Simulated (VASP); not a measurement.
# CeSi2Ni (Cmcm) in VASP: single point with r2SCAN

Aim: the single point of CeSi2Ni with r2SCAN.

All numbers are computed with VASP 6.6.1; they aren't measurements. Logs are shortened: lines on timing, memory, paths and dates and some standing lists are left out, and cuts for length are marked.

## 1. The cell of the first run

It takes space group Cmcm (No. 63, orthorhombic). The conventional cell has a = 4.137 Å, b = 16.351 Å, c = 4.099 Å, α = 90.00°, β = 90.00°, γ = 90.00°. Si (site symmetry m2m) has 1 Ni at 2.28 Å and 2 Si at 2.48 Å within 3.0 Å. Si (site symmetry m2m) has 4 Ni at 2.32 to 2.36 Å and 4 Si at 2.91 Å and 2 Ce at 3.08 Å within 3.1 Å. Ce (site symmetry m2m) has 10 Si at 3.08 to 3.23 Å and 5 Ni at 3.15 to 3.42 Å and 2 Ce at 4.10 Å within 4.1 Å. Ni (site symmetry m2m) has 5 Si at 2.28 to 2.36 Å within 3.0 Å.

## 2. Single point, r2SCAN

File POSCAR:

```
CeSi2Ni
1.0
    4.1370240000      0.0000000000      0.0000000000
    2.0685120000     -8.1753850000      0.0000000000
    0.0000000000      0.0000000000     -4.0992570000
Si Ce Ni
4 2 2
Direct
    0.4572000000      0.0856000000      0.7500000000
    0.5428000000      0.9144000000      0.2500000000
    0.7483000000      0.5034000000      0.7500000000
    0.2517000000      0.4966000000      0.2500000000
    0.1087000000      0.7826000000      0.7500000000
    0.8913000000      0.2174000000      0.2500000000
    0.3179000000      0.3642000000      0.7500000000
    0.6821000000      0.6358000000      0.2500000000
```

File INCAR.step1:

```
PREC     = Accurate       # precision mode
ENCUT    = 520            # plane-wave cutoff, eV
ISMEAR   = -1             # smearing method
SIGMA    = 0.0934         # smearing width, eV
LREAL    = False          # projectors in reciprocal space
LASPH    = True           # aspherical terms in the spheres
NELM     = 100            # most SCF steps
NBANDS   = 40             # bands
GGA      = PE             # functional
ALGO     = Normal         # electronic algorithm
EDIFF    = 1E-4           # SCF threshold, eV
LWAVE    = True           # write WAVECAR
LCHARG   = False          # write CHGCAR
```

File INCAR.step2:

```
PREC     = Accurate       # precision mode
ENCUT    = 520            # plane-wave cutoff, eV
EDIFF    = 1E-6           # SCF threshold, eV
ISMEAR   = -1             # smearing method
SIGMA    = 0.0934         # smearing width, eV
LREAL    = False          # projectors in reciprocal space
LASPH    = True           # aspherical terms in the spheres
NELM     = 100            # most SCF steps
ALGO     = Normal         # electronic algorithm
ISIF     = 2              # what is computed and relaxed
LWAVE    = False          # write WAVECAR
LCHARG   = False          # write CHGCAR
METAGGA  = R2SCAN         # meta-GGA
LMIXTAU  = True         
NBANDS   = 40             # bands
ISTART   = 1
```

File KPOINTS:

```
regular mesh
0
Gamma
  5 5 5
```

Potentials or basis: VASP PAW PBE potentials, release 64 (Si, Ce, Ni).

On the command line:

```console
cat potpaw_PBE.64/Si/POTCAR potpaw_PBE.64/Ce/POTCAR potpaw_PBE.64/Ni/POTCAR > POTCAR
cp INCAR.step1 INCAR
mpirun -np 1 vasp_std > vasp.out
cp INCAR.step2 INCAR
mpirun -np 1 vasp_std > vasp.out
```

OUTCAR:

```text
PREC = Accurate
   ENCUT = 520
   EDIFF = 1E-6
   ISMEAR = -1
   LREAL = False
   LASPH = True
   NELM = 100
   ISIF = 2
   METAGGA = R2SCAN
   ISTART = 1

 ion  position               nearest neighbor table
   1  0.457  0.086  0.750-   7 2.28   2 2.48   2 2.48   6 3.10   6 3.10   6 3.10   6 3.10
   2  0.543  0.914  0.250-   8 2.28   1 2.48   1 2.48   5 3.10   5 3.10   5 3.10   5 3.10
   3  0.748  0.503  0.750-   8 2.32   8 2.32   7 2.36   7 2.36   4 2.91   4 2.91   4 2.91   4 2.91
                             5 3.08   5 3.08   6 3.11   6 3.11
   4  0.252  0.497  0.250-   7 2.32   7 2.32   8 2.36   8 2.36   3 2.91   3 2.91   3 2.91   3 2.91
                             6 3.08   6 3.08   5 3.11   5 3.11
   5  0.109  0.783  0.750-   3 3.08   3 3.08   2 3.10   2 3.10   2 3.10   2 3.10   4 3.11   4 3.11

   6  0.891  0.217  0.250-   4 3.08   4 3.08   1 3.10   1 3.10   1 3.10   1 3.10   3 3.11   3 3.11

   7  0.318  0.364  0.750-   1 2.28   4 2.32   4 2.32   3 2.36   3 2.36
   8  0.682  0.636  0.250-   2 2.28   3 2.32   3 2.32   4 2.36   4 2.36

  LATTYP: Found a base centered orthorhombic cell.
 ALAT       =     4.1370240000
 B/A-ratio  =     3.9523024280
 C/A-ratio  =     0.9908709739

  Lattice vectors:

 A1 = (   2.0685120000,   8.1753850000,   0.0000000000)
 A2 = (   2.0685120000,  -8.1753850000,   0.0000000000)
 A3 = (   0.0000000000,   0.0000000000,  -4.0992570000)

Analysis of symmetry for initial positions (statically):
=====================================================================
 Subroutine PRICEL returns:
 Original cell was already a primitive cell.

 Routine SETGRP: Setting up the symmetry group for a
 base centered orthorhombic supercell.

 Subroutine GETGRP returns: Found  8 space group operations
 (whereof  4 operations were pure point group operations)
 out of a pool of  8 trial point group operations.

The static configuration has the point symmetry C_2h.
 The point group associated with its full space group is D_2h.

Analysis of symmetry for dynamics (positions and initial velocities):
=====================================================================
 Subroutine PRICEL returns:
 Original cell was already a primitive cell.

 Routine SETGRP: Setting up the symmetry group for a
 base centered orthorhombic supercell.

 Subroutine GETGRP returns: Found  8 space group operations
 (whereof  4 operations were pure point group operations)
 out of a pool of  8 trial point group operations.

The dynamic configuration has the point symmetry C_2h.
 The point group associated with its full space group is D_2h.

 Subroutine INISYM returns: Found  8 space group operations
 (whereof  4 operations are pure point group operations),
 and found     1 'primitive' translations

----------------------------------------------------------------------------------------

                                     Primitive cell

  volume of cell :     138.6441

  direct lattice vectors                    reciprocal lattice vectors
     4.137024000  0.000000000  0.000000000     0.241719652  0.061159199  0.000000000
     2.068512000 -8.175385000  0.000000000     0.000000000 -0.122318398  0.000000000
     0.000000000  0.000000000 -4.099257000     0.000000000  0.000000000 -0.243946647

  length of vectors
     4.137024000  8.433010245  4.099257000     0.249336796  0.122318398  0.243946647

  position of ions in fractional coordinates (direct lattice)
     0.457200000  0.085600000  0.750000000
     0.542800000  0.914400000  0.250000000
     0.748300000  0.503400000  0.750000000
     0.251700000  0.496600000  0.250000000
     0.108700000  0.782600000  0.750000000
     0.891300000  0.217400000  0.250000000
     0.317900000  0.364200000  0.750000000
     0.682100000  0.635800000  0.250000000

  ion indices of the primitive-cell ions
   primitive index   ion index
                 1           1
                 2           2
                 3           3
                 4           4
                 5           5
                 6           6
                 7           7
                 8           8

----------------------------------------------------------------------------------------

 KPOINTS: regular mesh

Automatic generation of k-mesh.
 Grid dimensions read from file:
 generate k-points for:    5    5    5

 Generating k-lattice:

  Cartesian coordinates                     Fractional coordinates (reciprocal lattice)
     0.048343930  0.012231840  0.000000000     0.200000000 -0.000000000  0.000000000
     0.000000000 -0.024463680  0.000000000     0.000000000  0.200000000  0.000000000
     0.000000000  0.000000000 -0.048789329     0.000000000  0.000000000  0.200000000

  Length of vectors
     0.049867359  0.024463680  0.048789329

  Shift w.r.t. Gamma in fractional coordinates (k-lattice)
     0.000000000  0.000000000  0.000000000

 Subroutine IBZKPT returns following result:
 ===========================================

 Found     27 irreducible k-points:

 Following reciprocal coordinates:
            Coordinates               Weight
  0.000000  0.000000  0.000000      1.000000
  0.200000  0.000000  0.000000      4.000000
  0.400000  0.000000  0.000000      4.000000
  0.000000  0.200000  0.000000      2.000000
  0.400000  0.200000  0.000000      2.000000
 -0.400000  0.200000  0.000000      4.000000
[... 16 lines left out ...]
  0.400000  0.200000  0.400000      4.000000
 -0.400000  0.200000  0.400000      8.000000
 [... further k-points ...]
   k-points           NKPTS =     27   k-points in BZ     NKDIM =     27   number of bands    NBANDS=     40
   number of dos      NEDOS =    301   number of ions     NIONS =      8
   total plane-waves  NPLWV =  61440
   dimension x,y,z NGX =    32 NGY =   64 NGZ =   30
   dimension x,y,z NGXF=    64 NGYF=  128 NGZF=   60
   ions per type =               4   2   2
   NGX,Y,Z   is equivalent  to a cutoff of  12.86, 12.62, 12.17 a.u.
   NGXF,Y,Z  is equivalent  to a cutoff of  25.72, 25.23, 24.33 a.u.
 SYSTEM =  unknown system
   PREC   = accura    normal or accurate (medium, high low for compatibility)
   ISTART =      1    job   : 0-new  1-cont  2-samecut
   ICHARG =      0    charge: 1-file 2-atom 10-const
   ISPIN  =      1    spin polarized calculation?
   LNONCOLLINEAR =      F non collinear calculations
   LSORBIT =      F    spin-orbit coupling
   LASPH  =      T    aspherical Exc in radial PAW
   ENCUT  =  520.0 eV  38.22 Ry    6.18 a.u.   7.69 15.68  7.62*2*pi/ulx,y,z
   NELM   =    100;   NELMIN=  2; NELMDL=  0     # of ELM steps
   EDIFF  = 0.1E-05   stopping-criterion for ELM
   LREAL  =      F    real-space projection
   EDIFFG = 0.1E-04   stopping-criterion for IOM
   NSW    =      0    number of steps for IOM
   IBRION =     -1    ionic relax: 0-MD 1-quasi-New 2-CG
   NFREE  =      0    steps in history (QN), initial steepest desc. (CG)
   ISIF   =      2    stress and relaxation
   ISYM   =      2    0-nonsym 1-usesym 2-fastsym
   POTIM  = 0.5000    time-step for ionic-motion
   TEBEG  =    0.0;   TEEND  =   0.0 temperature during run
   PSTRESS=    0.0 pullay stress
   NELECT =      60.0000    total number of electrons
   NUPDOWN=      -1.0000    fix difference up-down
   EMIN   =  10.00;   EMAX   =-10.00  energy-range for DOS
   EFERMI =   0.00;   METHOD = LEGACY
   ISMEAR =    -1;   SIGMA  =   0.09  broadening in eV -4-tet -1-fermi 0-gaus
   EFERMI_NEDOS =   21; number of points for ismear=-14 and -15
   IALGO  =     38    algorithm
   IMIX   =      4    mixing-type and parameters
     AMIX     =   0.40;   BMIX     =  1.00
     AMIX_MAG =   1.60;   BMIX_MAG =  1.00
  volume/ion in A,a.u.               =      17.33       116.95
  Fermi-wavevector in a.u.,A,eV,Ry     =   1.238297  2.340042 20.862890  1.533379
  Thomas-Fermi vector in A             =   2.372828
   LORBIT       =      0    0 simple, 1 ext, 2 COOP (PROOUT), +10 PAW based schemes
   METAGGA = R2SCAN    functional components
   LHFCALC =     F    Hartree Fock is set to
   AEXX    =    0.0000 exact exchange contribution
   IVDW    =     0    specifies the selected vdW correction
   LEPSILON=     F    determine dielectric tensor
   LRPA    =     F    only Hartree local field effects (RPA)
 non-spin polarized calculation
  energy-cutoff  :      520.00
  volume of cell :      138.64
 maximum number of plane-waves:      3759
   NGX = 15   NGY = 31   NGZ = 15

 number of electron      60.0000007 magnetization

 Free energy of the ion-electron system (eV)
  ---------------------------------------------------
  ext. energy  EPLUGINS =         0.00000000
  ---------------------------------------------------
  free energy    TOTEN  =      -127.38656467 eV

  energy without entropy =     -127.14461039  energy(sigma->0) =     -127.26558753

 E-fermi :   8.9643     XC(G=0): -12.0304

 val. band max:        8.9599388527   @ k =   0.0000   0.4000   0.2000
 cond. band min:       8.9772951504   @ k =   0.4000   0.0000   0.0000
 fundamental gap:      0.0173562977
 Fermi energy:         8.9643026300

 k-point     1 :       0.0000    0.0000    0.0000
  band No.  band energies     occupation
      1     -26.8801      2.00000
      2     -26.8587      2.00000
      3      -9.5714      2.00000
      4      -9.1872      2.00000
      5      -9.1489      2.00000
      6      -9.1083      2.00000
[... 32 lines left out ...]
     39       9.5294      0.00471
     40       9.5990      0.00224

 k-point     2 :       0.2000    0.0000    0.0000
  band No.  band energies     occupation
      1     -26.8728      2.00000
      2     -26.8525      2.00000
      3      -9.5163      2.00000
      4      -9.3152      2.00000
      5      -9.2400      2.00000
      6      -9.1806      2.00000
[... 32 lines left out ...]
     39       9.5079      0.00592
     40       9.6295      0.00161

 k-point     3 :       0.4000    0.0000    0.0000
  band No.  band energies     occupation
      1     -26.8613      2.00000
      2     -26.8425      2.00000
      3      -9.5615      2.00000
      4      -9.4589      2.00000
      5      -9.4048      2.00000
      6      -9.1740      2.00000
[... 853 lines left out ...]
  band No.  band energies     occupation
      1     -26.8377      2.00000
      2     -26.8317      2.00000
      3      -9.4363      2.00000
      4      -9.3995      2.00000
      5      -9.3600      2.00000
      6      -9.3545      2.00000
[... 32 lines left out ...]
     39       9.4810      0.00788
     40       9.4930      0.00694

 k-point    24 :      -0.4000    0.2000    0.4000
  band No.  band energies     occupation
      1     -26.8375      2.00000
      2     -26.8318      2.00000
      3      -9.4345      2.00000
      4      -9.4006      2.00000
      5      -9.3728      2.00000
      6      -9.3641      2.00000
[... 32 lines left out ...]
     39       9.4871      0.00739
     40       9.5006      0.00640

 [... further k-points ...]
[... 5 lines left out ...]
  --------------------------------------------------------------------------------------
  -------------------------------------------------------------------------------------
  Total       -2.1585827     -2.6117477     -3.5853563      0.0000000      0.0000000      0.0000000
  in kB      -24.9446767    -30.1814715    -41.4325348      0.0000000      0.0000000      0.0000000
  external PRESSURE =     -32.1862277 kB  Pullay stress =       0.0000000 kB

 VOLUME and BASIS-vectors are now :
 -----------------------------------------------------------------------------
  energy-cutoff  :      520.00
  volume of cell :      138.64
      direct lattice vectors                 reciprocal lattice vectors
     4.137024000  0.000000000  0.000000000     0.241719652  0.061159199  0.000000000
     2.068512000 -8.175385000  0.000000000     0.000000000 -0.122318398  0.000000000
     0.000000000  0.000000000 -4.099257000     0.000000000  0.000000000 -0.243946647

 POSITION                                       TOTAL-FORCE (eV/Angst)
 -----------------------------------------------------------------------------------
      2.06851     -0.69981     -3.07444         0.000000      0.553211     -0.000000
      4.13702     -7.47557     -1.02481         0.000000     -0.553211      0.000000
      4.13702     -4.11549     -3.07444         0.000000      0.356808     -0.000000
      2.06851     -4.05990     -1.02481         0.000000     -0.356808      0.000000
      2.06851     -6.39806     -3.07444        -0.000000     -0.205024     -0.000000
      4.13702     -1.77733     -1.02481         0.000000      0.205024      0.000000
      2.06851     -2.97748     -3.07444         0.000000     -0.072943      0.000000
      4.13702     -5.19791     -1.02481        -0.000000      0.072943     -0.000000
 -----------------------------------------------------------------------------------
    total drift:                                0.000000     -0.000000     -0.000000

  FREE ENERGIE OF THE ION-ELECTRON SYSTEM (eV)
  ---------------------------------------------------
  free  energy   TOTEN  =      -127.3865646745 eV

  energy  without entropy=     -127.1446103910  energy(sigma->0) =     -127.26558753
```

It took 9.2 min on 1 thread of Intel Xeon Platinum 8488C (Sapphire Rapids), shared host; peak memory 0.36 GiB.

Results:

```
Free energy            : -127.3866 eV
Pressure               : -3.2 GPa
Largest force          : 0.553 eV/Å
Band gap on the k mesh : zero (band 30 reaches 9.12 eV, above the bottom of band 31 at 8.98 eV)
```

Forces on the atoms (eV/Å):
```
Si   0.000  0.553  0.000
Si   0.000 -0.553  0.000
Si   0.000  0.357  0.000
Si   0.000 -0.357  0.000
Ce   0.000 -0.205  0.000
Ce   0.000  0.205  0.000
Ni   0.000 -0.073  0.000
Ni   0.000  0.073  0.000
```

Levels at points of the mesh, in eV from the Fermi level:
```tsv
k point	band 27	band 28	band 29	band 30	band 31	band 32	band 33	band 34
(0.00, 0.00, 0.00)	-1.20	-0.69	-0.15	-0.02	0.17	0.27	0.31	0.34
```

Caveat: the PAW data sets were made with another functional, which shifts forces and pressure a little; spin-orbit coupling is left out, which moves the levels of the heavy elements; without U or exact exchange the f levels are misplaced, which can shift volumes. Spin polarisation is off, so any magnetic state and its effect on volume and gap are missing.
